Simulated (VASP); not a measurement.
Consider the following.

```
CELL_PARAMETERS angstrom
     10.93707     0.00000     0.00000
      0.00000    10.93707     0.00000
      0.00000     0.00000    10.93707
ATOMIC_POSITIONS crystal
  Si 0.50000 0.00000 0.00000
  Si 0.62500 0.12500 0.12500
  Si 0.75000 0.25000 0.00000
  Si 0.87500 0.37500 0.12500
  Si 0.75000 0.00000 0.25000
  Si 0.87500 0.12500 0.37500
  Si 0.00000 0.00000 0.00000
  Si 0.12500 0.12500 0.12500
  Si 0.25000 0.25000 0.00000
  Si 0.37397 0.37349 0.12512
  Si 0.50000 0.50000 0.00000
  Si 0.62500 0.62500 0.12500
  Si 0.75000 0.75000 0.00000
  Si 0.87500 0.87500 0.12500
  Si 0.25000 0.00000 0.25000
  Si 0.37110 0.12069 0.37180
  Si 0.49776 0.24604 0.25393
  Si 0.62543 0.37930 0.37866
  Si 0.75000 0.50000 0.25000
  Si 0.87500 0.62500 0.37500
  Si 0.50000 0.00000 0.50000
  Si 0.62500 0.12500 0.62500
  Si 0.75000 0.25000 0.50000
  Si 0.87500 0.37500 0.62500
  Si 0.75000 0.00000 0.75000
  Si 0.87500 0.12500 0.87500
  Si 0.00000 0.50000 0.00000
  Si 0.12500 0.62500 0.12500
  Si 0.25000 0.75000 0.00000
  Si 0.37500 0.87500 0.12500
  Si 0.00000 0.25000 0.25000
  Si 0.12608 0.37284 0.37661
  Si 0.24714 0.50206 0.25108
  Si 0.37597 0.62676 0.37537
  Si 0.50000 0.75000 0.25000
  Si 0.62500 0.87500 0.37500
  Si 0.00000 0.00000 0.50000
  Si 0.12500 0.12500 0.62500
  Si 0.25366 0.24926 0.50048
  Si 0.37612 0.37931 0.62652
  Si 0.49951 0.49746 0.50355
  Si 0.62500 0.62500 0.62500
  Si 0.75000 0.75000 0.50000
  Si 0.87500 0.87500 0.62500
  Si 0.25000 0.00000 0.75000
  Si 0.37500 0.12500 0.87500
  Si 0.50000 0.25000 0.75000
  Si 0.62500 0.37500 0.87500
  Si 0.75000 0.50000 0.75000
  Si 0.87500 0.62500 0.87500
  Si 0.00000 0.75000 0.25000
  Si 0.12500 0.87500 0.37500
  Si 0.00000 0.50000 0.50000
  Si 0.12500 0.62500 0.62500
  Si 0.25000 0.75000 0.50000
  Si 0.37500 0.87500 0.62500
  Si 0.00000 0.25000 0.75000
  Si 0.12500 0.37500 0.87500
  Si 0.25000 0.50000 0.75000
  Si 0.37500 0.62500 0.87500
  Si 0.50000 0.75000 0.75000
  Si 0.62500 0.87500 0.87500
  Si 0.00000 0.75000 0.75000
  Si 0.12500 0.87500 0.87500
  Li 0.37613 0.37755 0.37540
```
Cell charge -1.

Computed with PBE GGA, VASP's PBE PAW potentials (set 64) (plane waves; VASP). Settings: PREC = Normal, LREAL = Auto, ISYM = 0, NELECT = 258.0, EDIFF = 1E-5, 400 eV cut-off, 1×1×1 Γ-centred mesh, Gaussian smearing of 0.050 eV, potentials Si Li.

The cell is charged, with a uniform compensating background. The supercell is sampled at Γ alone, which is coarse: total energies, pressure and levels can be off, energies of defects by several tenths of an eV.

**Question.** The ions are relaxed. Give the cell that the relaxation ends in.

**Answer.** 
```
CELL_PARAMETERS angstrom
     10.93707     0.00000     0.00000
      0.00000    10.93707     0.00000
      0.00000     0.00000    10.93707
ATOMIC_POSITIONS crystal
  Si 0.49951 0.99955 0.99962
  Si 0.62796 0.12191 0.12229
  Si 0.75073 0.25041 0.99969
  Si 0.87481 0.37530 0.12566
  Si 0.75051 0.99954 0.25042
  Si 0.87487 0.12498 0.37496
  Si 0.99966 0.99991 0.99972
  Si 0.12452 0.12458 0.12454
  Si 0.24963 0.24956 0.00018
  Si 0.37469 0.37514 0.12451
  Si 0.50034 0.50018 0.00058
  Si 0.62519 0.62484 0.12488
  Si 0.74996 0.74999 0.99997
  Si 0.87475 0.87529 0.12485
  Si 0.24879 0.99949 0.24898
  Si 0.37449 0.12233 0.37490
  Si 0.50366 0.24551 0.24696
  Si 0.62628 0.37552 0.37573
  Si 0.74971 0.50037 0.24968
  Si 0.87482 0.62404 0.37495
  Si 0.50055 0.99958 0.50070
  Si 0.62520 0.12445 0.62517
  Si 0.75012 0.24946 0.50066
  Si 0.87494 0.37520 0.62508
  Si 0.74982 0.00003 0.74986
  Si 0.87462 0.12449 0.87479
  Si 0.99919 0.49953 0.99968
  Si 0.12198 0.62771 0.12210
  Si 0.25049 0.75042 0.99942
  Si 0.37494 0.87510 0.12518
  Si 0.00012 0.24957 0.24978
  Si 0.12412 0.37495 0.37559
  Si 0.24554 0.50408 0.24636
  Si 0.37481 0.62623 0.37515
  Si 0.50057 0.75000 0.24954
  Si 0.62510 0.87514 0.37497
  Si 0.99936 0.99957 0.49960
  Si 0.12215 0.12170 0.62817
  Si 0.24688 0.24563 0.50437
  Si 0.37510 0.37565 0.62730
  Si 0.50416 0.50450 0.50501
  Si 0.62859 0.62833 0.62859
  Si 0.75112 0.75074 0.49947
  Si 0.87501 0.87561 0.62522
  Si 0.25043 0.99941 0.75074
  Si 0.37490 0.12493 0.87509
  Si 0.50076 0.24938 0.75044
  Si 0.62498 0.37528 0.87550
  Si 0.75070 0.49954 0.75098
  Si 0.87501 0.62497 0.87504
  Si 0.99911 0.75037 0.25048
  Si 0.12495 0.87508 0.37505
  Si 0.00009 0.50034 0.50078
  Si 0.12479 0.62508 0.62521
  Si 0.24941 0.75019 0.50066
  Si 0.37487 0.87513 0.62519
  Si 0.99944 0.25033 0.75078
  Si 0.12518 0.37523 0.87530
  Si 0.24902 0.50083 0.75042
  Si 0.37491 0.62419 0.87526
  Si 0.49950 0.75073 0.75123
  Si 0.62526 0.87561 0.87518
  Si 0.99994 0.75012 0.74998
  Si 0.12489 0.87519 0.87499
  Li 0.37537 0.37671 0.37539
```
Cell charge -1.

**Question.** How much energy does the relaxation gain?

**Answer.** The energy (σ→0) changes by -4.0 meV/atom, in 8 ionic steps.

The cell is a supercell with a defect, built from Si (diamond): Li_i, charge -1. Interstitial Li is a shallow donor in Si, so this charge is no bound state of the defect: the extra electrons sit in the host's conduction band. The run is not spin-polarised, so no state with unpaired spins was tried.
